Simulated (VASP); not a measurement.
All values below come from PBEsol GGA, VASP's PBE PAW potentials (set 64) (plane waves; VASP).

The input files of a VASP run:

### POSCAR
```
MgWF6
1
    2.5182770000     1.4539280000     4.5648430000
   -2.5182770000     1.4539280000     4.5648430000
    0.0000000000    -2.9078550000     4.5648430000
Mg W F
1 1 6
Direct
  0.5000000000   0.5000000000   0.5000000000
  0.0000000000   0.0000000000   0.0000000000
  0.2453900000   0.6349070000   0.8653800000
  0.7546100000   0.3650930000   0.1346200000
  0.8653800000   0.2453900000   0.6349070000
  0.1346200000   0.7546100000   0.3650930000
  0.6349070000   0.8653800000   0.2453900000
  0.3650930000   0.1346200000   0.7546100000
```

### INCAR
```
LORBIT=11   # lm-projected
SIGMA=0.01   # width (eV)
GGA=PS   # PBEsol
PREC=Accurate
ENCUT=400
SYSTEM=MgWF6
LMAXMIX=6   # l cut-off of mixed one-centre charges
ISIF=2   # forces and stress, cell fixed
EDIFF=1E-6
ISPIN=2
LWAVE=F
ALGO=Normal   # blocked Davidson
ISMEAR=-1   # Fermi-Dirac
LCHARG=F
LREAL=F   # projection in real space or not
LASPH=T   # aspherical one-centre terms
NELM=100
```

**KPOINTS**
```
Automatic mesh
0
Gamma
3 3 3
0 0 0
```

POTCAR, in this order: Mg W_sv F (PBE.64 set). Program: vasp_std. The INCAR's line for the spin-polarised start is left out here.

Output of the run:

OSZICAR:
```
       N       E                     dE             d eps       ncg     rms          rms(c)
DAV:   1     0.481763772122E+03    0.48176E+03   -0.28570E+04   840   0.137E+03
DAV:   2    -0.228398746816E+02   -0.50460E+03   -0.49664E+03   957   0.410E+02
DAV:   3    -0.531153218165E+02   -0.30275E+02   -0.30060E+02   986   0.107E+02
DAV:   4    -0.534986992563E+02   -0.38338E+00   -0.37467E+00   946   0.125E+01
DAV:   5    -0.535049312243E+02   -0.62320E-02   -0.62204E-02   964   0.137E+00    0.377E+01
DAV:   6    -0.491960303894E+02    0.43089E+01   -0.19583E+01   966   0.323E+01    0.169E+01
DAV:   7    -0.491398815328E+02    0.56149E-01   -0.85690E-01   944   0.598E+00    0.102E+01
DAV:   8    -0.491651285379E+02   -0.25247E-01   -0.34514E-01   947   0.324E+00    0.372E+00
DAV:   9    -0.492190051860E+02   -0.53877E-01   -0.26823E-01   906   0.142E+00    0.359E+00
DAV:  10    -0.491930994725E+02    0.25906E-01   -0.12779E-01   867   0.148E+00    0.326E+00
DAV:  11    -0.491692828542E+02    0.23817E-01   -0.21046E-01   901   0.180E+00    0.274E+00
DAV:  12    -0.460465565096E+02    0.31227E+01   -0.84499E+00   864   0.133E+01    0.119E+01
DAV:  13    -0.470445128671E+02   -0.99796E+00   -0.31597E-01   849   0.312E+00    0.116E+01
DAV:  14    -0.491394134157E+02   -0.20949E+01   -0.24439E+00   864   0.854E+00    0.283E+00
DAV:  15    -0.491152144778E+02    0.24199E-01   -0.12127E+00   946   0.447E+00    0.332E+00
DAV:  16    -0.490330199608E+02    0.82195E-01   -0.87018E-02   916   0.183E+00    0.249E+00
DAV:  17    -0.490293404103E+02    0.36796E-02   -0.31505E-03   876   0.336E-01    0.255E+00
DAV:  18    -0.490155162090E+02    0.13824E-01   -0.10883E-03   948   0.143E-01    0.279E+00
DAV:  19    -0.490898295695E+02   -0.74313E-01   -0.30172E-02   873   0.756E-01    0.188E+00
DAV:  20    -0.491612785149E+02   -0.71449E-01   -0.19355E-01   908   0.160E+00    0.449E-01
DAV:  21    -0.491687805946E+02   -0.75021E-02   -0.63838E-03   900   0.472E-01    0.339E-01
DAV:  22    -0.491718379013E+02   -0.30573E-02   -0.63643E-03   906   0.371E-01    0.290E-01
DAV:  23    -0.491724535632E+02   -0.61566E-03   -0.93642E-03   884   0.408E-01    0.439E-01
DAV:  24    -0.491726359398E+02   -0.18238E-03   -0.29963E-04   868   0.137E-01    0.333E-01
DAV:  25    -0.491720116746E+02    0.62427E-03   -0.13313E-03   879   0.240E-01    0.175E-01
DAV:  26    -0.491721939659E+02   -0.18229E-03   -0.13690E-04   867   0.678E-02    0.168E-01
DAV:  27    -0.491724748021E+02   -0.28084E-03   -0.41626E-04   879   0.679E-02    0.727E-02
DAV:  28    -0.491725500598E+02   -0.75258E-04   -0.46490E-05   933   0.270E-02    0.613E-02
DAV:  29    -0.491726414384E+02   -0.91379E-04   -0.11368E-04   879   0.448E-02    0.496E-02
DAV:  30    -0.491727085807E+02   -0.67142E-04   -0.27358E-04   883   0.791E-02    0.300E-02
DAV:  31    -0.491727104316E+02   -0.18509E-05   -0.12282E-04   912   0.572E-02    0.163E-02
DAV:  32    -0.491727175127E+02   -0.70811E-05   -0.99263E-06   852   0.168E-02    0.591E-03
DAV:  33    -0.491727187840E+02   -0.12713E-05   -0.35064E-06   751   0.109E-02    0.368E-03
DAV:  34    -0.491727191919E+02   -0.40789E-06   -0.89960E-07   510   0.375E-03
   1 F= -.49172719E+02 E0= -.49170524E+02  d E =-.438989E-02  mag=     2.0001
```

**OUTCAR**
```
------------------------ aborting loop because EDIFF is reached ----------------------------------------
  FORCE on cell =-STRESS in cart. coord.  units (eV):
  Direction    XX          YY          ZZ          XY          YZ          ZX
  --------------------------------------------------------------------------------------
  Total       -1.5281167     -1.5281162     -0.6630223      0.0000067     -0.0000000      0.0000000
  in kB      -24.4142685    -24.4142605    -10.5929113      0.0001070     -0.0000008      0.0000000
  external PRESSURE =     -19.8071468 kB  Pullay stress =       0.0000000 kB
  volume of cell :      100.28
      direct lattice vectors                 reciprocal lattice vectors
     2.518277000  1.453928000  4.564843000     0.198548452  0.114632021  0.073021853
    -2.518277000  1.453928000  4.564843000    -0.198548452  0.114632021  0.073021853
     0.000000000 -2.907855000  4.564843000     0.000000000 -0.229264042  0.073021878
 POSITION                                       TOTAL-FORCE (eV/Angst)
 -----------------------------------------------------------------------------------
      0.00000      0.00000      6.84726         0.000000     -0.000000     -0.000000
      0.00000      0.00000      0.00000         0.000000     -0.000000     -0.000000
     -0.98091     -1.23651      7.96874         0.508331     -0.097384     -0.329769
      0.98091      1.23651      5.72579        -0.508331      0.097384      0.329769
      1.56131     -0.23124      7.96874        -0.169829      0.488920     -0.329769
     -1.56131      0.23124      5.72579         0.169829     -0.488920      0.329769
     -0.58039      1.46775      7.96874        -0.338503     -0.391536     -0.329769
      0.58039     -1.46775      5.72579         0.338503      0.391536      0.329769
 -----------------------------------------------------------------------------------
    total drift:                               -0.000000     -0.000000      0.000000
  FREE ENERGIE OF THE ION-ELECTRON SYSTEM (eV)
  ---------------------------------------------------
  free  energy   TOTEN  =       -49.1727191919 eV

  energy  without entropy=      -49.1683293036  energy(sigma->0) =      -49.17052425

 total charge

# of ion       s       p       d       tot
------------------------------------------
    1        0.132   0.177   0.091   0.400
    2        2.288   6.373   3.216  11.878
    3        1.769   4.413   0.000   6.183
    4        1.769   4.413   0.000   6.183
    5        1.769   4.413   0.000   6.183
    6        1.769   4.413   0.000   6.183
    7        1.769   4.413   0.000   6.183
    8        1.769   4.413   0.000   6.183
--------------------------------------------------
tot         13.036  33.030   3.308  49.373

 magnetization (x)

# of ion       s       p       d       tot
------------------------------------------
    1        0.002   0.002   0.001   0.005
    2        0.015   0.012   1.560   1.588
    3       -0.000   0.031   0.000   0.031
    4       -0.000   0.031   0.000   0.031
    5       -0.000   0.031   0.000   0.031
    6       -0.000   0.031   0.000   0.031
    7       -0.000   0.031   0.000   0.031
    8       -0.000   0.031   0.000   0.031
--------------------------------------------------
tot          0.018   0.200   1.562   1.779
```
(Selected blocks of OUTCAR.)

At this cut-off the stress carries a Pulay error, which pulls relaxed volumes low. The run has a spin-polarised start. Only W was given a starting moment. With one W per cell the order is ferromagnetic, and other spin orders were not tried in this run.

The structure comes from a computed database's MgWF6 entry; how it stands against other phases isn't given here. The cell was not relaxed at this level: it is the database's cell with all lattice vectors scaled by 0.98, which makes its volume 5.9 % smaller. The k-mesh is coarse (spacing up to 0.50 per Å, 2π included), so the numbers may not be converged in it.
